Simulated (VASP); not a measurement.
Data:

```
CELL_PARAMETERS angstrom
     -2.00941     2.00941     5.29024
      2.00941    -2.00941     5.29024
      2.00941     2.00941    -5.29024
ATOMIC_POSITIONS crystal
  Y  0.00000 0.00000 0.00000
  Ga 0.61332 0.61332 0.00000
  Ga 0.38668 0.38668 0.00000
  Ga 0.75000 0.25000 0.50000
  Cu 0.25000 0.75000 0.50000
```

Calculation: PBEsol GGA, VASP's PBE PAW potentials (set 64) (plane waves; VASP). Settings: 400 eV cut-off, 12×12×12 Γ-centred mesh, tetrahedra with Blöchl corrections, potentials Y_sv Ga_d Cu.

The cores are frozen, which limits the accuracy of field gradients.

Problem. Give the principal components of the electric field gradient (V/Å²) and the asymmetry η at each nucleus. Order the axes so that |Vzz| ≥ |Vxx| ≥ |Vyy|, with η = (Vyy − Vxx)/Vzz.

Solution. 
```json
[
 {"atom": "Y1", "Vxx": "-13.9", "Vyy": "-13.9", "Vzz": "27.8", "η": "0.00"},
 {"atom": "Ga2", "Vxx": "-9.0", "Vyy": "-2.0", "Vzz": "11.0", "η": "0.63"},
 {"atom": "Ga3", "Vxx": "-9.0", "Vyy": "-2.0", "Vzz": "11.0", "η": "0.63"},
 {"atom": "Ga4", "Vxx": "14.0", "Vyy": "14.0", "Vzz": "-27.9", "η": "0.00"},
 {"atom": "Cu5", "Vxx": "8.9", "Vyy": "8.9", "Vzz": "-17.9", "η": "0.00"}
]
```

The structure comes from a computed database's YGa3Cu entry (I-4m2); how it stands against other phases isn't given here. It was relaxed first.
